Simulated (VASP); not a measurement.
# Fe2O3 (Hematite): cell size and functional

How much does the relaxed cell of Fe2O3 (Hematite) depend on the functional? The starting structure is a measured crystal structure from the Crystallography Open Database. The first relaxation on each setting starts from this cell expanded by 3 % in volume.

Main program and level: VASP 6.6.1; Kohn-Sham DFT with plane waves and PAW; PBEsol, LDA, PBE, PBEsol + D3(BJ), r2SCAN, PBEsol+U (Fe d 5.3 eV), LDA+U (Fe d 5.3 eV) and r2SCAN + rVV10.

**1. The structure**

Symmetry: R-3c, No. 167, trigonal system. The conventional cell has a = 5.038 Å, b = 5.038 Å, c = 13.772 Å, α = 90.00°, β = 90.00°, γ = 120.00°. Nearest to Fe lie 6 O at 1.95 to 2.12 Å. O has 4 Fe at 1.95 to 2.12 Å nearest. Farther neighbours and most contacts between anions are not listed.

**2. Relaxation with PBEsol**

PBEsol restores the gradient expansion of exchange and is tuned for the cells of solids. This run starts from the cell of an earlier relaxation, which isn't shown; the restart sets up the plane waves anew.

INCAR

```
SYSTEM = Fe2O3
PREC = Accurate
ENCUT = 520
EDIFF = 1E-06
NELM = 100
ISMEAR = 0
SIGMA = 0.03
LREAL = .FALSE.
ALGO = Normal
GGA = PS
NBANDS = 49
ISPIN = 2
MAGMOM = 3 -3 3 -3 0 0 0 0 0 0
LASPH = .TRUE.
LMAXMIX = 4
LORBIT = 11
LWAVE = .FALSE.
LCHARG = .FALSE.
KPAR = 16
IBRION = 2
NSW = 50
ISIF = 3
EDIFFG = -0.006
```

POSCAR

```
Fe2O3
1.0
    2.4610984936      1.4209158778      4.5490620550
   -2.4610984936      1.4209158778      4.5490620550
    0.0000000000     -2.8418317556      4.5490620550
Fe O
4 6
Direct
    0.3547264730      0.3547264730      0.3547264730
    0.1452735270      0.1452735270      0.1452735270
    0.6452735270      0.6452735270      0.6452735270
    0.8547264730      0.8547264730      0.8547264730
    0.5590521488      0.2500000000      0.9409478512
    0.2500000000      0.9409478512      0.5590521488
    0.9409478512      0.5590521488      0.2500000000
    0.4409478512      0.7500000000      0.0590521488
    0.7500000000      0.0590521488      0.4409478512
    0.0590521488      0.4409478512      0.7500000000
```

KPOINTS

```
Automatic mesh
0
Gamma
6 6 6
0 0 0
```

The projector-augmented-wave data sets are Fe and O (PBE family, release 64).

Command:

```
$ mpirun -np 16 vasp_std
```

The log of the run:

```text
[banner, memory and clock lines left out]
running   16 mpi-ranks, on    1 nodes
 distrk:  each k-point on    1 cores,   16 groups
 distr:  one band on    1 cores,    1 groups

 POSCAR found type information on POSCAR FeO
 POSCAR found :  2 types and      10 ions
|                                                                             |
|           W    W    AA    RRRRR   N    N  II  N    N   GGGG   !!!           |
|           W    W   A  A   R    R  NN   N  II  NN   N  G    G  !!!           |
|           W    W  A    A  R    R  N N  N  II  N N  N  G       !!!           |
|           W WW W  AAAAAA  RRRRR   N  N N  II  N  N N  G  GGG   !            |
|           WW  WW  A    A  R   R   N   NN  II  N   NN  G    G                |
|           W    W  A    A  R    R  N    N  II  N    N   GGGG   !!!           |
|                                                                             |
|     For optimal performance we recommend to set                             |
|       NCORE = 2 up to number-of-cores-per-socket                            |
|     NCORE specifies how many cores store one orbital (NPAR=cpu/NCORE).      |
|     This setting can greatly improve the performance of VASP for DFT.       |
|     The default, NCORE=1 might be grossly inefficient on modern             |
|     multi-core architectures or massively parallel machines. Do your        |
|     Unfortunately you need to use the default for GW and RPA                |
|     calculations (for HF NCORE is supported but not extensively tested      |
|     yet).                                                                   |
|                                                                             |

|                                                                             |
|               ----> ADVICE to this user running VASP <----                  |
|                                                                             |
|     You enforced a specific xc type in the INCAR file but a different       |
|     [... a line on the potential file left out ...]
|     I HOPE YOU KNOW WHAT YOU ARE DOING!                                     |
|                                                                             |

 LDA part: xc-table for (Slater+PW92), standard interpolation
 POSCAR, INCAR and KPOINTS ok, starting setup
 FFT: planning ... GRIDC
 FFT: planning ... GRID_SOFT
 FFT: planning ... GRID
 WAVECAR not read
 entering main loop
       N       E                     dE             d eps       ncg     rms          rms(c)
DAV:   1     0.803281850996E+03    0.80328E+03   -0.30797E+04  6280   0.166E+03
DAV:   2     0.371414136505E+02   -0.76614E+03   -0.69720E+03  6508   0.432E+02
DAV:   3    -0.915787154391E+02   -0.12872E+03   -0.11977E+03  7405   0.199E+02
DAV:   4    -0.986790976961E+02   -0.71004E+01   -0.70168E+01  7576   0.498E+01
DAV:   5    -0.989130303575E+02   -0.23393E+00   -0.23340E+00  7648   0.842E+00    0.475E+01
DAV:   6    -0.893551776761E+02    0.95579E+01   -0.12749E+02  8514   0.126E+02    0.564E+01
DAV:   7    -0.803068319003E+02    0.90483E+01   -0.59617E+01  7771   0.130E+02    0.262E+01
DAV:   8    -0.806485101106E+02   -0.34168E+00   -0.12006E+01  9279   0.264E+01    0.174E+01
DAV:   9    -0.799939527604E+02    0.65456E+00   -0.55550E+00 11464   0.457E+01    0.113E+01
DAV:  10    -0.801052852207E+02   -0.11133E+00   -0.15769E+00  9659   0.160E+01    0.680E+00
DAV:  11    -0.799601768133E+02    0.14511E+00   -0.69191E-01 11072   0.176E+01    0.555E-01
DAV:  12    -0.799823002864E+02   -0.22123E-01   -0.21885E-01  7702   0.274E+00    0.574E-01
DAV:  13    -0.799805161662E+02    0.17841E-02   -0.38007E-03  7540   0.535E-01    0.480E-01
DAV:  14    -0.799784774795E+02    0.20387E-02   -0.17825E-02  9045   0.703E-01    0.180E-01
DAV:  15    -0.799783262201E+02    0.15126E-03   -0.10064E-03  7677   0.265E-01    0.898E-02
DAV:  16    -0.799782794786E+02    0.46742E-04   -0.37681E-04  8023   0.969E-02    0.348E-02
DAV:  17    -0.799782797099E+02   -0.23130E-06   -0.18004E-05  7575   0.430E-02    0.240E-02
DAV:  18    -0.799782775077E+02    0.22022E-05   -0.34944E-06  5983   0.334E-02    0.795E-03
DAV:  19    -0.799782769681E+02    0.53956E-06   -0.40577E-06  5360   0.177E-02
   1 F= -.79978277E+02 E0= -.79978277E+02  d E =-.799783E+02  mag=     0.0000
 curvature:   0.00 expect dE= 0.000E+00 dE for cont linesearch  0.000E+00
 trial: gam= 0.00000 g(F)=  0.113E-04 g(S)=  0.152E-04 ort = 0.000E+00 (trialstep = 0.100E+01)
 search vector abs. value=  0.264E-04
 bond charge predicted
       N       E                     dE             d eps       ncg     rms          rms(c)
DAV:   1    -0.799783369998E+02   -0.59492E-04   -0.49278E-03  6546   0.461E-01    0.723E-02
DAV:   2    -0.799782907301E+02    0.46270E-04   -0.26030E-04  7623   0.116E-01    0.434E-02
DAV:   3    -0.799782881503E+02    0.25798E-05   -0.25499E-05  9622   0.348E-02    0.223E-02
DAV:   4    -0.799782868435E+02    0.13068E-05   -0.73447E-06  7181   0.507E-02    0.130E-02
DAV:   5    -0.799782862335E+02    0.61007E-06   -0.91609E-07  3698   0.147E-02
   2 F= -.79978286E+02 E0= -.79978286E+02  d E =-.926535E-05  mag=    -0.0000
 trial-energy change:   -0.000009  1 .order   -0.000012   -0.000026    0.000003
 step:   0.9063(harm=  0.9063)  dis= 0.00026  next Energy=   -79.978289 (dE=-0.120E-04)
 reached required accuracy - stopping structural energy minimisation
```

The job ended after 34 s (16 MPI ranks of Intel Xeon 6975P-C (Granite Rapids), shared host; peak memory 7.7 GiB).

Lines that name or quote the potential files are left out of all logs, and their timing lines are given in words.

OUTCAR, selected parts (step 2):

```text
ion  position               nearest neighbor table
   1  0.355  0.355  0.355-   9 1.90  10 1.90   8 1.90   7 2.09   5 2.09   6 2.09   2 2.86   3 2.90
                             3 2.90   3 2.90
   2  0.145  0.145  0.145-   8 1.90  10 1.90   9 1.90   7 2.09   5 2.09   6 2.09   1 2.86   4 2.90
                             4 2.90   4 2.90
   3  0.645  0.645  0.645-   6 1.90   7 1.90   5 1.90  10 2.09   9 2.09   8 2.09   4 2.86   1 2.90
                             1 2.90   1 2.90
   4  0.855  0.855  0.855-   5 1.90   7 1.90   6 1.90  10 2.09   9 2.09   8 2.09   3 2.86   2 2.90
                             2 2.90   2 2.90
   5  0.559  0.250  0.941-   4 1.90   3 1.90   1 2.09   2 2.09
   6  0.250  0.941  0.559-   3 1.90   4 1.90   1 2.09   2 2.09
   7  0.941  0.559  0.250-   3 1.90   4 1.90   1 2.09   2 2.09
   8  0.441  0.750  0.059-   2 1.90   1 1.90   3 2.09   4 2.09
   9  0.750  0.059  0.441-   1 1.90   2 1.90   3 2.09   4 2.09
  10  0.059  0.441  0.750-   1 1.90   2 1.90   3 2.09   4 2.09

  LATTYP: Found a trigonal (rhomboedric) cell.
 ALAT       =     5.3637648445
 COS(alpha) =     0.5789355985

 Subroutine GETGRP returns: Found 12 space group operations
 (whereof  6 operations were pure point group operations)

The static configuration has the point symmetry S_6 .
 The point group associated with its full space group is D_3d.

 Found     32 irreducible k-points:

   k-points           NKPTS =     32   k-points in BZ     NKDIM =     32   number of bands    NBANDS=     49

   dimension x,y,z NGX =    40 NGY =   40 NGZ =   40
   dimension x,y,z NGXF=    80 NGYF=   80 NGZF=   80

   ENCUT  =  520.0 eV  38.22 Ry    6.18 a.u.   9.97  9.97  9.97*2*pi/ulx,y,z

   NELECT =      68.0000    total number of electrons

 k-points in reciprocal lattice and weights: Automatic mesh
   0.00000000  0.00000000  0.00000000       0.005
   0.16666667 -0.00000000  0.00000000       0.028
   0.33333333  0.00000000  0.00000000       0.028
   0.50000000  0.00000000  0.00000000       0.014
   0.16666667  0.16666667  0.00000000       0.028
   0.33333333  0.16666667  0.00000000       0.056
   0.50000000  0.16666667  0.00000000       0.056
  -0.33333333  0.16666667 -0.00000000       0.056
  -0.16666667  0.16666667  0.00000000       0.028
[...]
-0.33333333  0.50000000  0.33333333       0.028
   0.50000000  0.50000000  0.50000000       0.005

 average (electrostatic) potential at core
       1 -45.5301       2 -45.5301       3 -45.5301       4 -45.5301       5 -71.0087
       6 -71.0087       7 -71.0087       8 -71.0087       9 -71.0087      10 -71.0087

 E-fermi :   4.8434

 spin component 1
 k-point     1 :       0.0000    0.0000    0.0000
  band No.  band energies     occupation
    ...
     30       2.9074      1.00000
     31       3.7827      1.00000
     32       3.7827      1.00000
     33       4.2755      1.00000
     34       4.2755      1.00000
     35       5.2276      0.00000
     36       5.6008      0.00000
     37       5.6529      0.00000
     38       5.6529      0.00000
     39       5.6745      0.00000
    ...

 k-point     2 :       0.1667   -0.0000    0.0000
  band No.  band energies     occupation
    ...
     30       2.7818      1.00000
     31       3.6619      1.00000
     32       3.8608      1.00000
     33       4.1724      1.00000
     34       4.4264      1.00000
     35       5.2642      0.00000
     36       5.4073      0.00000
     37       5.4952      0.00000
     38       5.6139      0.00000
     39       5.7841      0.00000
    ...

 k-point     3 :       0.3333    0.0000    0.0000
  band No.  band energies     occupation
    ...
     30       2.8146      1.00000
     31       3.7327      1.00000
     32       3.9877      1.00000
     33       4.1875      1.00000
     34       4.4485      1.00000
     35       5.1230      0.00000
     36       5.3177      0.00000
     37       5.4178      0.00000
     38       5.5818      0.00000
     39       5.8168      0.00000
    ...

 k-point     4 :       0.5000    0.0000    0.0000
  band No.  band energies     occupation
    ...
     30       2.8771      1.00000
     31       3.9438      1.00000
     32       4.0070      1.00000
     33       4.3229      1.00000
     34       4.3900      1.00000
     35       5.0517      0.00000
     36       5.0587      0.00000
     37       5.4961      0.00000
     38       5.5591      0.00000
     39       5.9000      0.00000
    ...

 k-point     5 :       0.1667    0.1667    0.0000
  band No.  band energies     occupation
    ...
     30       2.8500      1.00000
     31       3.5348      1.00000
     32       3.9059      1.00000
     33       4.1885      1.00000
     34       4.3930      1.00000
     35       5.2610      0.00000
     36       5.3524      0.00000
     37       5.5962      0.00000
     38       5.6166      0.00000
     39       5.7157      0.00000
    ...

 k-point     6 :       0.3333    0.1667    0.0000
  band No.  band energies     occupation
    ...
     30       2.6187      1.00000
     31       3.5262      1.00000
     32       3.9813      1.00000
     33       4.1535      1.00000
     34       4.3969      1.00000
     35       5.2274      0.00000
     36       5.3325      0.00000
     37       5.5533      0.00000
     38       5.6297      0.00000
     39       5.7560      0.00000
    ...

  Total       -0.0393933     -0.0393933     -0.0105326      0.0000000      0.0000000      0.0000000
  in kB       -0.6609808     -0.6609808     -0.1767265      0.0000000      0.0000000      0.0000000
  external PRESSURE =      -0.4995627 kB  Pullay stress =       0.0000000 kB

  energy-cutoff  :      520.00
  volume of cell :       95.49
      direct lattice vectors                 reciprocal lattice vectors
     2.461283673  1.421022791  4.550193136     0.203146027  0.117286413  0.073256964
    -2.461283673  1.421022791  4.550193136    -0.203146027  0.117286413  0.073256964
     0.000000000 -2.842045583  4.550193136     0.000000000 -0.234572827  0.073256964

 POSITION                                       TOTAL-FORCE (eV/Angst)
 -----------------------------------------------------------------------------------
      0.00000      0.00000      4.84231         0.000000     -0.000000      0.000352
      0.00000      0.00000      1.98298        -0.000000     -0.000000     -0.000352
      0.00000      0.00000      8.80827        -0.000000     -0.000000     -0.000352
      0.00000      0.00000     11.66760         0.000000     -0.000000      0.000352
      0.76081     -1.52428      7.96284         0.001624      0.002813      0.000000
     -1.70047      0.10326      7.96284         0.001624     -0.002813      0.000000
      0.93966      1.42102      7.96284        -0.003248     -0.000000      0.000000
     -0.76081      1.52428      5.68774        -0.001624     -0.002813      0.000000
      1.70047     -0.10326      5.68774        -0.001624      0.002813      0.000000
     -0.93966     -1.42102      5.68774         0.003248     -0.000000      0.000000
 -----------------------------------------------------------------------------------
    total drift:                               -0.000000     -0.000000      0.000000

  FREE ENERGIE OF THE ION-ELECTRON SYSTEM (eV)
  ---------------------------------------------------
  free  energy   TOTEN  =       -79.9782862335 eV

  energy  without entropy=      -79.9782862335  energy(sigma->0) =      -79.97828623

 reached required accuracy - stopping structural energy minimisation

 total charge
# of ion       s       p       d       tot
------------------------------------------
    1        0.392   0.582   6.051   7.024
    2        0.392   0.582   6.051   7.024
    3        0.392   0.582   6.051   7.024
    4        0.392   0.582   6.051   7.024
    5        1.568   3.422   0.000   4.990
    6        1.568   3.422   0.000   4.990
    7        1.568   3.422   0.000   4.990
    8        1.568   3.422   0.000   4.990
    9        1.568   3.422   0.000   4.990
   10        1.568   3.422   0.000   4.990
--------------------------------------------------
tot         10.974  22.859  24.203  58.036

 magnetization (x)
# of ion       s       p       d       tot
------------------------------------------
    1        0.006   0.010   3.332   3.348
    2       -0.006  -0.010  -3.332  -3.348
    3        0.006   0.010   3.332   3.348
    4       -0.006  -0.010  -3.332  -3.348
    5        0.000   0.000   0.000   0.000
    6        0.000   0.000   0.000   0.000
    7        0.000   0.000   0.000   0.000
    8        0.000   0.000   0.000   0.000
    9        0.000   0.000   0.000   0.000
   10        0.000   0.000   0.000   0.000
--------------------------------------------------
tot          0.000   0.000  -0.000  -0.000

[... 2 further parts left out ...]
```

CONTCAR:

```
Fe2O3
   1.00000000000000
     2.4612836733328982    1.4210227913686413    4.5501931358841938
    -2.4612836733328982    1.4210227913686413    4.5501931358841938
     0.0000000000000000   -2.8420455827372826    4.5501931358841938
  Fe              O
     4     6
Direct
     0.3547329516388867    0.3547329516388867    0.3547329516388867
     0.1452670483611133    0.1452670483611133    0.1452670483611133
     0.6452670483611134    0.6452670483611134    0.6452670483611134
     0.8547329516388866    0.8547329516388866    0.8547329516388866
     0.5591114937474224    0.2500000000000000    0.9408885062525776
     0.2500000000000000    0.9408885062525776    0.5591114937474224
     0.9408885062525776    0.5591114937474224    0.2500000000000000
     0.4408885062525775    0.7500000000000000    0.0591114937474224
     0.7500000000000000    0.0591114937474224    0.4408885062525775
     0.0591114937474224    0.4408885062525775    0.7500000000000000
```

The PAW data sets were made with PBE, which is usual practice but a small mismatch for other functionals. The run keeps the 12 symmetry operations of its start, so it cannot find a distortion of lower symmetry.

With PBEsol the relaxed cell holds 9.549 Å³ an atom, -5.37 % against the measured cell, with a = 4.923 Å and c = 13.651 Å.

(Continued in part 2 of 4.)

[Lines on the potential files, build, host, timing and source positions are cut from VASP's logs without a mark.]

[Logs are printed without paths, hosts, clocks, repeated set-up lines and the standing remarks that a program may print on its own settings, such as how far it seeks lower states.]

[Hosts, paths, dates, database ids (printed as entryN), source tags and the programs' standing remarks are cut or masked in the printed files.]
